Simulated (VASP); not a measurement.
All values below come from AM05 GGA, VASP's PBE PAW potentials (set 64) (plane waves; VASP).

Input for VASP

### POSCAR
```
TlBr
1
    3.9900000000     0.0000000000     0.0000000000
    0.0000000000     3.9900000000     0.0000000000
    0.0000000000     0.0000000000     3.9900000000
Tl Br
1 1
Direct
  0.0000000000   0.0000000000   0.0000000000
  0.5000000000   0.5000000000   0.5000000000
```

**KPOINTS**
```
Automatic mesh
0
Gamma
6 6 6
0 0 0
```

**INCAR**
```
SYSTEM = TlBr
PREC = Accurate; ENCUT = 520; LREAL = F
LASPH = T
EDIFF = 1E-6; NELM = 100; ALGO = Normal
LMAXMIX = 4
ISMEAR = 0; SIGMA = 0.05
GGA = AM
IBRION = 2; NSW = 60; ISIF = 3
EDIFFG = -0.01
LWAVE = F; LCHARG = F
```

POTCAR, in this order: Tl_d Br (PBE.64 set). Program: vasp_std.

Output

**OSZICAR**
```
       N       E                     dE             d eps       ncg     rms          rms(c)
DAV:   1     0.932025541546E+02    0.93203E+02   -0.98473E+03   600   0.123E+03
DAV:   2    -0.161560236601E+01   -0.94818E+02   -0.92428E+02   662   0.242E+02
DAV:   3    -0.575038064163E+01   -0.41348E+01   -0.41245E+01   626   0.436E+01
DAV:   4    -0.577577739818E+01   -0.25397E-01   -0.25393E-01   656   0.408E+00
DAV:   5    -0.577596822205E+01   -0.19082E-03   -0.19082E-03   638   0.368E-01    0.291E+00
DAV:   6    -0.554188108557E+01    0.23409E+00   -0.41512E-01   628   0.353E+00    0.160E+00
DAV:   7    -0.551835793533E+01    0.23523E-01   -0.12986E-01   578   0.176E+00    0.827E-01
DAV:   8    -0.551895331896E+01   -0.59538E-03   -0.15911E-02   596   0.958E-01    0.145E-01
DAV:   9    -0.551879355491E+01    0.15976E-03   -0.12866E-03   676   0.217E-01    0.712E-02
DAV:  10    -0.551891188768E+01   -0.11833E-03   -0.26528E-04   578   0.101E-01    0.181E-02
DAV:  11    -0.551890834727E+01    0.35404E-05   -0.37437E-05   620   0.443E-02    0.564E-03
DAV:  12    -0.551890918292E+01   -0.83566E-06   -0.35690E-06   578   0.128E-02
   1 F= -.55189092E+01 E0= -.55189092E+01  d E =-.551891E+01
       N       E                     dE             d eps       ncg     rms          rms(c)
DAV:   1    -0.553843538386E+01   -0.19527E-01   -0.35735E-01   560   0.502E+00    0.770E-01
DAV:   2    -0.552230725561E+01    0.16128E-01   -0.32306E-02   560   0.142E+00    0.250E-01
DAV:   3    -0.551991987323E+01    0.23874E-02   -0.89530E-03   560   0.760E-01    0.181E-01
DAV:   4    -0.551987558425E+01    0.44289E-04   -0.20846E-04   566   0.109E-01    0.184E-02
DAV:   5    -0.551986966342E+01    0.59208E-05   -0.48902E-05   590   0.541E-02    0.119E-02
DAV:   6    -0.551986933452E+01    0.32890E-06   -0.19517E-06   492   0.117E-02
   2 F= -.55198693E+01 E0= -.55198693E+01  d E =-.960152E-03
       N       E                     dE             d eps       ncg     rms          rms(c)
DAV:   1    -0.552487732542E+01   -0.50077E-02   -0.93553E-02   560   0.257E+00    0.393E-01
DAV:   2    -0.552068060802E+01    0.41967E-02   -0.83526E-03   560   0.723E-01    0.128E-01
DAV:   3    -0.552005514197E+01    0.62547E-03   -0.23376E-03   560   0.389E-01    0.943E-02
DAV:   4    -0.552004404279E+01    0.11099E-04   -0.53879E-05   566   0.558E-02    0.966E-03
DAV:   5    -0.552004249505E+01    0.15477E-05   -0.13423E-05   584   0.285E-02    0.581E-03
DAV:   6    -0.552004236743E+01    0.12763E-06   -0.53487E-07   280   0.628E-03
   3 F= -.55200424E+01 E0= -.55200424E+01  d E =-.113318E-02
```

OUTCAR:
```
------------------------ aborting loop because EDIFF is reached ----------------------------------------
  FORCE on cell =-STRESS in cart. coord.  units (eV):
  Direction    XX          YY          ZZ          XY          YZ          ZX
  --------------------------------------------------------------------------------------
  Total       -0.0107286     -0.0107286     -0.0107286      0.0000000      0.0000000      0.0000000
  in kB       -0.2747139     -0.2747139     -0.2747139      0.0000000      0.0000000      0.0000000
  external PRESSURE =      -0.2747139 kB  Pullay stress =       0.0000000 kB
  volume of cell :       62.57
      direct lattice vectors                 reciprocal lattice vectors
     3.969999025 -0.000000000  0.000000000     0.251889231  0.000000000  0.000000000
     0.000000000  3.969999025 -0.000000000     0.000000000  0.251889231  0.000000000
    -0.000000000 -0.000000000  3.969999025    -0.000000000  0.000000000  0.251889231
  FREE ENERGIE OF THE ION-ELECTRON SYSTEM (eV)
  ---------------------------------------------------
  free  energy   TOTEN  =        -5.5200423674 eV

  energy  without entropy=       -5.5200423674  energy(sigma->0) =       -5.52004237

 reached required accuracy - stopping structural energy minimisation
```
(Selected blocks of OUTCAR.)

CONTCAR:
```
TlBr
   1.00000000000000
     3.9699990246582413   -0.0000000000000000    0.0000000000000000
     0.0000000000000000    3.9699990246582413   -0.0000000000000000
    -0.0000000000000000   -0.0000000000000000    3.9699990246582413
  Tl              Br
     1     1
Direct
     0.0000000000000000    0.0000000000000000    0.0000000000000000
     0.5000000000000000    0.5000000000000000    0.5000000000000000
```

The compound is TlBr in the CsCl type structure. This run relaxes it. Symmetry was kept, so distortions that lower it aren't found.
